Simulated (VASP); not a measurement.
Computed with r2SCAN meta-GGA, VASP's PBE PAW potentials (set 64) (plane waves; VASP).

The input files of a VASP run:

File POSCAR:
```
Mg2Si
1
    0.0000000000     3.0376090091     3.0376090091
    3.0376090091     0.0000000000     3.0376090091
    3.0376090091     3.0376090091     0.0000000000
Mg Si
2 1
Direct
  0.2500000000   0.2500000000   0.2500000000
  0.7500000000   0.7500000000   0.7500000000
  1.0000000000   1.0000000000   1.0000000000
```

**INCAR**
```
SYSTEM=Mg2Si
PREC=Accurate; ENCUT=480; LREAL=.False.
LASPH=.True.
EDIFF=1E-7; NELM=100; ALGO=Normal
LMIXTAU=.True.
ISMEAR=0; SIGMA=0.05
METAGGA=R2SCAN
ISIF=2
LWAVE=.False.; LCHARG=.False.
```

File KPOINTS:
```
Automatic mesh
0
Gamma
6 6 6
0 0 0
```

POTCAR, in this order: Mg Si (PBE.64 set). Program: vasp_std.

The run wrote:

File OSZICAR:
```
       N       E                     dE             d eps       ncg     rms          rms(c)
DAV:   1    -0.440360047985E+01   -0.44036E+01   -0.28514E+03   256   0.704E+02
DAV:   2    -0.182977710812E+02   -0.13894E+02   -0.13509E+02   408   0.663E+01
DAV:   3    -0.184789494970E+02   -0.18118E+00   -0.18118E+00   304   0.920E+00
DAV:   4    -0.184798376362E+02   -0.88814E-03   -0.88814E-03   432   0.842E-01
DAV:   5    -0.184798381395E+02   -0.50329E-06   -0.50329E-06   296   0.172E-02    0.456E+00
DAV:   6    -0.175574245092E+02    0.92241E+00   -0.99051E-01   320   0.578E+00    0.330E+00
DAV:   7    -0.174511195494E+02    0.10630E+00   -0.74039E-01   296   0.398E+00    0.131E+00
DAV:   8    -0.174474128985E+02    0.37067E-02   -0.29399E-01   256   0.315E+00    0.830E-01
DAV:   9    -0.174800099123E+02   -0.32597E-01   -0.52217E-02   272   0.147E+00    0.115E-01
DAV:  10    -0.174790867575E+02    0.92315E-03   -0.22142E-03   336   0.490E-01    0.635E-02
DAV:  11    -0.174791186999E+02   -0.31942E-04   -0.10434E-04   312   0.132E-01    0.589E-02
DAV:  12    -0.174799154754E+02   -0.79678E-03   -0.64309E-04   288   0.249E-01    0.157E-02
DAV:  13    -0.174798810603E+02    0.34415E-04   -0.14942E-04   304   0.895E-02    0.666E-03
DAV:  14    -0.174798808959E+02    0.16444E-06   -0.53367E-06   352   0.265E-02    0.354E-03
DAV:  15    -0.174798817744E+02   -0.87851E-06   -0.57985E-07   312   0.861E-03    0.178E-03
DAV:  16    -0.174798832090E+02   -0.14347E-05   -0.99822E-07   304   0.108E-02    0.288E-04
DAV:  17    -0.174798834358E+02   -0.22677E-06   -0.24712E-07   288   0.564E-03    0.468E-04
DAV:  18    -0.174798832416E+02    0.19423E-06   -0.12262E-08   152   0.123E-03    0.252E-04
DAV:  19    -0.174798832649E+02   -0.23345E-07   -0.35588E-09   152   0.717E-04
   1 F= -.17479883E+02 E0= -.17479883E+02  d E =-.266479E-06
```

OUTCAR:
```
------------------------ aborting loop because EDIFF is reached ----------------------------------------
  FORCE on cell =-STRESS in cart. coord.  units (eV):
  Direction    XX          YY          ZZ          XY          YZ          ZX
  --------------------------------------------------------------------------------------
  Total        3.2223972      3.2223972      3.2223972     -0.0000000     -0.0000000      0.0000000
  in kB       92.1009347     92.1009347     92.1009347     -0.0000000     -0.0000000      0.0000000
  external PRESSURE =      92.1009347 kB  Pullay stress =       0.0000000 kB
  volume of cell :       56.06
      direct lattice vectors                 reciprocal lattice vectors
     0.000000000  3.037609009  3.037609009    -0.164603146  0.164603146  0.164603146
     3.037609009  0.000000000  3.037609009     0.164603146 -0.164603146  0.164603146
     3.037609009  3.037609009  0.000000000     0.164603146  0.164603146 -0.164603146
 POSITION                                       TOTAL-FORCE (eV/Angst)
 -----------------------------------------------------------------------------------
      1.51880      1.51880      1.51880         0.000000      0.000000     -0.000000
      4.55641      4.55641      4.55641        -0.000000      0.000000      0.000000
      0.00000      0.00000      0.00000        -0.000000     -0.000000     -0.000000
 -----------------------------------------------------------------------------------
    total drift:                                0.000000     -0.000000      0.000000
  FREE ENERGIE OF THE ION-ELECTRON SYSTEM (eV)
  ---------------------------------------------------
  free  energy   TOTEN  =       -17.4798832649 eV

  energy  without entropy=      -17.4798829985  energy(sigma->0) =      -17.47988313
```
(Selected blocks of OUTCAR.)

The compound is Mg2Si in the antifluorite structure. This cell was strained or had an atom moved on purpose.
